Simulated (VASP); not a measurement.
# BiSb (wurtzite type) (P6_3mc) in VASP: notebook

Runs on BiSb (wurtzite type). Level: PBE. Tasks: single point, electric field gradients.

Everything below comes from runs of VASP 6.6.1. Logs are shortened: lines on timing, memory, paths and dates and some standing lists are left out, and cuts for length are marked.

### Step 1. The cell of the first run

The structure is hexagonal, space group P6_3mc (No. 186). Conventional cell: a = 5.359 Å, b = 5.359 Å, c = 6.881 Å, α = 90.00°, β = 90.00°, γ = 120.00°. Bi (site symmetry 3m) has 5 Sb at 2.99 to 3.89 Å within 3.9 Å. Sb (site symmetry 3m) has 5 Bi at 2.99 to 3.89 Å within 3.9 Å.

### Step 2. Single point, PBE

Contents of POSCAR:

```
BiSb
1.0
    5.3591113348      0.0000000000      0.0000000000
   -2.6795556674      4.6411265576      0.0000000000
    0.0000000000      0.0000000000      6.8805776567
Bi Sb
2 2
Direct
    0.3333333333      0.6666666667     -0.0291290583
    0.6666666667      0.3333333333      0.4708709417
    0.3333333333      0.6666666667      0.4051290583
    0.6666666667      0.3333333333      0.9051290583
```

Contents of INCAR.step1:

```
SYSTEM = BiSb
PREC     = Accurate       ! precision mode
ENCUT    = 520            ! plane-wave cutoff, eV
EDIFF    = 1E-6           ! SCF threshold, eV
ISMEAR   = -1             ! smearing method
SIGMA    = 0.05           ! smearing width, eV
LREAL    = .FALSE.        ! projectors in reciprocal space
LASPH    = .TRUE.         ! aspherical terms in the spheres
NELM     = 100            ! most SCF steps
ALGO     = Normal         ! electronic algorithm
ISIF     = 2              ! what is computed and relaxed
LWAVE    = .FALSE.        ! write WAVECAR
LCHARG   = .TRUE.         ! write CHGCAR
GGA      = PE             ! functional
NBANDS   = 28             ! bands
```

Contents of KPOINTS.step1:

```
regular mesh
0
G
  8 8 5
  0 0 0
```

Contents of INCAR.step2:

```
SYSTEM = BiSb
PREC     = Accurate       ! precision mode
ENCUT    = 520            ! plane-wave cutoff, eV
EDIFF    = 1E-6           ! SCF threshold, eV
ISMEAR   = -5             ! smearing method
SIGMA    = 0.05           ! smearing width, eV
LREAL    = .FALSE.        ! projectors in reciprocal space
LASPH    = .TRUE.         ! aspherical terms in the spheres
NELM     = 100            ! most SCF steps
ALGO     = Normal         ! electronic algorithm
ISIF     = 2              ! what is computed and relaxed
LWAVE    = .FALSE.        ! write WAVECAR
LCHARG   = .FALSE.        ! write CHGCAR
GGA      = PE             ! functional
LORBIT   = 11             ! projections on sites
NEDOS    = 1001           ! points of the DOS
ICHARG   = 11             ! starting density
```

Contents of KPOINTS.step2:

```
regular mesh
0
G
  12 12 8
  0 0 0
```

Potentials or basis: VASP PAW PBE potentials, release 64 (Bi_d, Sb).

Run with:

```console
$ cat potpaw_PBE.64/Bi_d/POTCAR potpaw_PBE.64/Sb/POTCAR > POTCAR
$ cp INCAR.step1 INCAR
$ cp KPOINTS.step1 KPOINTS
$ mpirun -np 1 vasp_std > vasp.out
$ cp INCAR.step2 INCAR
$ cp KPOINTS.step2 KPOINTS
$ mpirun -np 1 vasp_std > vasp.out
```

OUTCAR:

```text
SYSTEM = BiSb
   PREC = Accurate
   ENCUT = 520
   EDIFF = 1E-6
   ISMEAR = -5
   LREAL = .FALSE.
   LASPH = .TRUE.
   NELM = 100
   ISIF = 2
   GGA = PE
   LORBIT = 11
   ICHARG = 11

 ion  position               nearest neighbor table
   1  0.333  0.667  0.971-   3 2.99   4 3.13   4 3.13   4 3.13
   2  0.667  0.333  0.471-   4 2.99   3 3.13   3 3.13   3 3.13
   3  0.333  0.667  0.405-   1 2.99   2 3.13   2 3.13   2 3.13
   4  0.667  0.333  0.905-   2 2.99   1 3.13   1 3.13   1 3.13

  LATTYP: Found a hexagonal cell.
 ALAT       =     5.3591113348
 C/A-ratio  =     1.2839027269

  Lattice vectors:

 A1 = (   5.3591113348,   0.0000000000,   0.0000000000)
 A2 = (  -2.6795556674,   4.6411265576,   0.0000000000)
 A3 = (   0.0000000000,   0.0000000000,   6.8805776567)

Analysis of symmetry for initial positions (statically):
=====================================================================
 Subroutine PRICEL returns:
 Original cell was already a primitive cell.

 Routine SETGRP: Setting up the symmetry group for a
 hexagonal supercell.

 Subroutine GETGRP returns: Found 12 space group operations
 (whereof  6 operations were pure point group operations)
 out of a pool of 24 trial point group operations.

The static configuration has the point symmetry C_3v.
 The point group associated with its full space group is C_6v.

Analysis of symmetry for dynamics (positions and initial velocities):
=====================================================================
 Subroutine PRICEL returns:
 Original cell was already a primitive cell.

 Routine SETGRP: Setting up the symmetry group for a
 hexagonal supercell.

 Subroutine GETGRP returns: Found 12 space group operations
 (whereof  6 operations were pure point group operations)
 out of a pool of 24 trial point group operations.

The dynamic configuration has the point symmetry C_3v.
 The point group associated with its full space group is C_6v.

 Subroutine INISYM returns: Found 12 space group operations
 (whereof  6 operations are pure point group operations),
 and found     1 'primitive' translations

----------------------------------------------------------------------------------------

                                     Primitive cell

  volume of cell :     171.1359

  direct lattice vectors                    reciprocal lattice vectors
     5.359111335  0.000000000  0.000000000     0.186598101  0.107732464  0.000000000
    -2.679555667  4.641126558  0.000000000     0.000000000  0.215464928  0.000000000
     0.000000000  0.000000000  6.880577657     0.000000000  0.000000000  0.145336634

  length of vectors
     5.359111335  5.359111335  6.880577657     0.215464928  0.215464928  0.145336634

  position of ions in fractional coordinates (direct lattice)
     0.333333333  0.666666667  0.970870942
     0.666666667  0.333333333  0.470870942
     0.333333333  0.666666667  0.405129058
     0.666666667  0.333333333  0.905129058

  ion indices of the primitive-cell ions
   primitive index   ion index
                 1           1
                 2           2
                 3           3
                 4           4

----------------------------------------------------------------------------------------

 KPOINTS: regular mesh

Automatic generation of k-mesh.
 Grid dimensions read from file:
 generate k-points for:   12   12    8

 Generating k-lattice:

  Cartesian coordinates                     Fractional coordinates (reciprocal lattice)
     0.015549842  0.008977705  0.000000000     0.083333333  0.000000000  0.000000000
     0.000000000  0.017955411  0.000000000     0.000000000  0.083333333  0.000000000
     0.000000000  0.000000000  0.018167079     0.000000000  0.000000000  0.125000000

  Length of vectors
     0.017955411  0.017955411  0.018167079

  Shift w.r.t. Gamma in fractional coordinates (k-lattice)
     0.000000000  0.000000000  0.000000000

 TETIRR: Found   1172 inequivalent tetrahedra from     6912

 Subroutine IBZKPT returns following result:
 ===========================================

 Found     95 irreducible k-points:

 Following reciprocal coordinates:
            Coordinates               Weight
  0.000000  0.000000  0.000000      1.000000
  0.083333  0.000000  0.000000      6.000000
  0.166667  0.000000  0.000000      6.000000
  0.250000  0.000000  0.000000      6.000000
  0.333333  0.000000  0.000000      6.000000
  0.416667 -0.000000  0.000000      6.000000
[... 16 lines left out ...]
  0.250000  0.000000  0.125000     12.000000
  0.333333  0.000000  0.125000     12.000000
 [... further k-points ...]
   k-points           NKPTS =     95   k-points in BZ     NKDIM =     95   number of bands    NBANDS=     24
   number of dos      NEDOS =   1001   number of ions     NIONS =      4
   total plane-waves  NPLWV =  86400
   dimension x,y,z NGX =    40 NGY =   40 NGZ =   54
   dimension x,y,z NGXF=    80 NGYF=   80 NGZF=  108
   ions per type =               2   2
   NGX,Y,Z   is equivalent  to a cutoff of  12.41, 12.41, 13.05 a.u.
   NGXF,Y,Z  is equivalent  to a cutoff of  24.82, 24.82, 26.09 a.u.
 SYSTEM =  BiSb
   PREC   = accura    normal or accurate (medium, high low for compatibility)
   ISTART =      0    job   : 0-new  1-cont  2-samecut
   ICHARG =     11    charge: 1-file 2-atom 10-const
   ISPIN  =      1    spin polarized calculation?
   LNONCOLLINEAR =      F non collinear calculations
   LSORBIT =      F    spin-orbit coupling
   LASPH  =      T    aspherical Exc in radial PAW
   ENCUT  =  520.0 eV  38.22 Ry    6.18 a.u.   9.96  9.96 12.79*2*pi/ulx,y,z
   NELM   =    100;   NELMIN=  2; NELMDL=  0     # of ELM steps
   EDIFF  = 0.1E-05   stopping-criterion for ELM
   LREAL  =      F    real-space projection
   EDIFFG = 0.1E-04   stopping-criterion for IOM
   NSW    =      0    number of steps for IOM
   IBRION =     -1    ionic relax: 0-MD 1-quasi-New 2-CG
   NFREE  =      0    steps in history (QN), initial steepest desc. (CG)
   ISIF   =      2    stress and relaxation
   ISYM   =      2    0-nonsym 1-usesym 2-fastsym
   POTIM  = 0.5000    time-step for ionic-motion
   TEBEG  =    0.0;   TEEND  =   0.0 temperature during run
   PSTRESS=    0.0 pullay stress
   NELECT =      40.0000    total number of electrons
   NUPDOWN=      -1.0000    fix difference up-down
   EMIN   =  10.00;   EMAX   =-10.00  energy-range for DOS
   EFERMI =   0.00;   METHOD = LEGACY
   ISMEAR =    -5;   SIGMA  =   0.05  broadening in eV -4-tet -1-fermi 0-gaus
   EFERMI_NEDOS =   21; number of points for ismear=-14 and -15
   IALGO  =     38    algorithm
   IMIX   =      4    mixing-type and parameters
     AMIX     =   0.40;   BMIX     =  1.00
     AMIX_MAG =   1.60;   BMIX_MAG =  1.00
  volume/ion in A,a.u.               =      42.78       288.72
  Fermi-wavevector in a.u.,A,eV,Ry     =   1.008435  1.905665 13.836317  1.016941
  Thomas-Fermi vector in A             =   2.141301
   LORBIT       =     11    0 simple, 1 ext, 2 COOP (PROOUT), +10 PAW based schemes
   GGA     = PE    functional components
   LHFCALC =     F    Hartree Fock is set to
   AEXX    =    0.0000 exact exchange contribution
   IVDW    =     0    specifies the selected vdW correction
   LEPSILON=     F    determine dielectric tensor
   LRPA    =     F    only Hartree local field effects (RPA)
 non-spin polarized calculation
 Fermi weights with tetrahedron method with Bloechl corrections
  energy-cutoff  :      520.00
  volume of cell :      171.14
 maximum number of plane-waves:      4641
 NGX is ok and might be reduce to    40

 number of electron      40.0000006 magnetization

 Free energy of the ion-electron system (eV)
  ---------------------------------------------------
  ext. energy  EPLUGINS =         0.00000000
  ---------------------------------------------------
  free energy    TOTEN  =       -15.65512690 eV

  energy without entropy =      -15.65512690  energy(sigma->0) =      -15.65512690

 E-fermi :   4.5491     XC(G=0):  -8.1001

 val. band max:        4.5915401899   @ k =   0.3333   0.2500   0.0000
 cond. band min:       4.5299452084   @ k =   0.0000   0.0000   0.0000
 fundamental gap:     -0.0615949815
 Fermi energy:         4.5490716432

 k-point     1 :       0.0000    0.0000    0.0000
  band No.  band energies     occupation
      1     -18.7109      2.00000
      2     -18.7026      2.00000
      3     -18.7006      2.00000
      4     -18.7006      2.00000
      5     -18.7000      2.00000
      6     -18.7000      2.00000
[... 16 lines left out ...]
     23       6.3837      0.00000
     24       6.3848      0.00000

 k-point     2 :       0.0833    0.0000    0.0000
  band No.  band energies     occupation
      1     -18.7108      2.00000
      2     -18.7029      2.00000
      3     -18.7005      2.00000
      4     -18.7004      2.00000
      5     -18.6999      2.00000
      6     -18.6999      2.00000
[... 16 lines left out ...]
     23       6.3719      0.00000
     24       6.5177      0.00000

 k-point     3 :       0.1667    0.0000    0.0000
  band No.  band energies     occupation
      1     -18.7106      2.00000
      2     -18.7036      2.00000
      3     -18.7002      2.00000
      4     -18.6999      2.00000
      5     -18.6995      2.00000
      6     -18.6995      2.00000
[... 16 lines left out ...]
     23       6.3873      0.00000
     24       6.7992      0.00000
[... 514 lines left out ...]
 k-point    23 :       0.2500    0.0000    0.1250
  band No.  band energies     occupation
      1     -18.7101      2.00000
      2     -18.7044      2.00000
      3     -18.6998      2.00000
      4     -18.6996      2.00000
      5     -18.6992      2.00000
      6     -18.6991      2.00000
[... 16 lines left out ...]
     23       6.3410      0.00000
     24       6.5785      0.00000

 k-point    24 :       0.3333    0.0000    0.1250
  band No.  band energies     occupation
      1     -18.7099      2.00000
      2     -18.7050      2.00000
      3     -18.6993      2.00000
      4     -18.6991      2.00000
      5     -18.6989      2.00000
      6     -18.6987      2.00000
[... 16 lines left out ...]
     23       6.5556      0.00000
     24       6.9015      0.00000

 [... further k-points ...]

------------------------ aborting loop because EDIFF is reached ----------------------------------------

  FORCE on cell =-STRESS in cart. coord.  units (eV):
  Direction    XX          YY          ZZ          XY          YZ          ZX
  --------------------------------------------------------------------------------------
  -------------------------------------------------------------------------------------
  Total        0.0039483      0.0039483      0.0762049      0.0000000      0.0000000      0.0000000
  in kB        0.0369644      0.0369644      0.7134321      0.0000000      0.0000000      0.0000000
  external PRESSURE =       0.2624537 kB  Pullay stress =       0.0000000 kB

 VOLUME and BASIS-vectors are now :
 -----------------------------------------------------------------------------
  energy-cutoff  :      520.00
  volume of cell :      171.14
      direct lattice vectors                 reciprocal lattice vectors
     5.359111335  0.000000000  0.000000000     0.186598101  0.107732464  0.000000000
    -2.679555667  4.641126558  0.000000000     0.000000000  0.215464928  0.000000000
     0.000000000  0.000000000  6.880577657     0.000000000  0.000000000  0.145336634

 POSITION                                       TOTAL-FORCE (eV/Angst)
 -----------------------------------------------------------------------------------
     -0.00000      3.09408      6.68015         0.000000      0.000000     -0.015929
      2.67956      1.54704      3.23986        -0.000000     -0.000000     -0.015929
     -0.00000      3.09408      2.78752        -0.000000      0.000000      0.015929
      2.67956      1.54704      6.22781        -0.000000     -0.000000      0.015929
 -----------------------------------------------------------------------------------
    total drift:                               -0.000000      0.000000      0.000439

  FREE ENERGIE OF THE ION-ELECTRON SYSTEM (eV)
  ---------------------------------------------------
  free  energy   TOTEN  =       -15.6551269000 eV

  energy  without entropy=      -15.6551269000  energy(sigma->0) =      -15.65512690

 total charge

# of ion       s       p       d       tot
------------------------------------------
    1        1.559   1.286   9.910  12.756
    2        1.559   1.286   9.910  12.756
    3        1.213   1.165   0.018   2.396
    4        1.213   1.165   0.018   2.396
--------------------------------------------------
tot          5.544   4.903  19.856  30.304
```

Wall time 2.3 min (1 thread of Intel Xeon 6975P-C (Granite Rapids), shared host); peak memory 0.51 GiB.

Results:

* Valence electrons inside the program's atomic spheres: Bi 12.76; Sb 2.40

Caveat: spin-orbit coupling is left out, which moves the levels of the heavy elements.

(Continued in part 2 of 3.)
